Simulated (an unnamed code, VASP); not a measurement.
## Rb7Au in VASP and in the unnamed code

The input INCAR:

```
  PREC = Accurate
  ENCUT = 600
  EDIFF = 1E-6
  ISMEAR = 0
  SIGMA = 0.1
  LREAL = False
  LASPH = True
  NELM = 100
  ALGO = Normal
  ISIF = 3
  LWAVE = False
  LCHARG = False
  GGA = PE
  IBRION = 2
  NSW = 90
  EDIFFG = -0.04
```

The input KPOINTS:

```
Automatic mesh
0
Gamma
  4 4 4
```

Contents of POSCAR:

```
Rb7Au
1.0
    0.0000000000      5.3009964500      5.3009964500
    5.3009964500      0.0000000000      5.3009964500
    5.3009964500      5.3009964500      0.0000000000
Rb Au
7 1
Direct
    0.5000000000      0.0000000000      0.0000000000
    0.0000000000      0.5000000000      0.5000000000
    0.0000000000      0.5000000000      0.0000000000
    0.5000000000      0.0000000000      0.5000000000
    0.0000000000      0.0000000000      0.5000000000
    0.5000000000      0.5000000000      0.0000000000
    0.5000000000      0.5000000000      0.5000000000
    0.0000000000      0.0000000000      0.0000000000
```

Input for the unnamed code:

```yaml
crystal:
  lattice:
    - [0.0, 5.30099645, 5.30099645]
    - [5.30099645, 0.0, 5.30099645]
    - [5.30099645, 5.30099645, 0.0]
  atoms:
    - { symbol: Rb, position: [0.5, 0.0, 0.0] }
    - { symbol: Rb, position: [0.0, 0.5, 0.5] }
    - { symbol: Rb, position: [0.0, 0.5, 0.0] }
    - { symbol: Rb, position: [0.5, 0.0, 0.5] }
    - { symbol: Rb, position: [0.0, 0.0, 0.5] }
    - { symbol: Rb, position: [0.5, 0.5, 0.0] }
    - { symbol: Rb, position: [0.5, 0.5, 0.5] }
    - { symbol: Au, position: [0.0, 0.0, 0.0] }
basis:
  ecutwfc: 420
kpoints:
  mp_grid: { grid: [4, 4, 4] }
hamiltonian:
  xc: pbe
scf:
  occupations: { method: gaussian, width: 0.1 }
  lower_state_search: "off"
output:
  forces: true
  stress: true
  eigenvalues: true
relax:
  adjacent_minimum: "off"
  f_tol: 0.04
  max_steps: 70
  cell: { stress_tol: 0.4 }
```

Change from the starting cell: species swapped into the Zn7Tc type (Fm-3m, No. 225).

Alike in both runs: task relaxation of cell and atoms; functional PBE; k mesh 4 × 4 × 4; occupations gaussian, width 0.1 eV; no spin polarisation.

```csv
,VASP,unnamed code
version,VASP 6.6.1,unnamed code
potentials or method,"VASP PAW PBE potentials, release 64 (Rb_sv, Au)","scalar-relativistic, plane waves, PAW"
plane-wave cutoff (eV),600,420
valence electrons in the cell,74,82
```

VASP gave:

| Quantity | Value |
| --- | --- |
| gap on the k mesh at the Fermi level, each at its own relaxed structure (eV) | none |
| relaxed volume (Å³/atom) | 74.42 |
| relaxed cell length with the largest relative difference (Å) | 9.443 |
| energy change over the relaxation (meV/atom) | -525 |

Q: Which values does the unnamed code return?

A: gap on the k mesh at the Fermi level, each at its own relaxed structure (eV): none; relaxed volume (Å³/atom): 73.80; relaxed cell length with the largest relative difference (Å): 9.417; energy change over the relaxation (meV/atom): -525.

A gap of «none» marks a metal or a gap that the smearing closes. The two sets of potentials don't hold the same shells in valence.

Caveats: the volume moved by over 15 %. The runs have no spin-orbit coupling, so splittings on Au are missing.

Run times:

- unnamed code: 72 s of wall time on 1 thread of an Intel Xeon Platinum 8488C (Sapphire Rapids), started by `dft run input.yaml --threads 1 --pin off --max-ram 2048MiB --backend cpu --events-out ev --progress --plain --runs-dir out`.

Each time is that of a single run on a host shared with other jobs, which can slow it. The unnamed code's time covers its whole relaxation, of 9 steps. The unnamed code was a development build. These times show the scale of the cost.
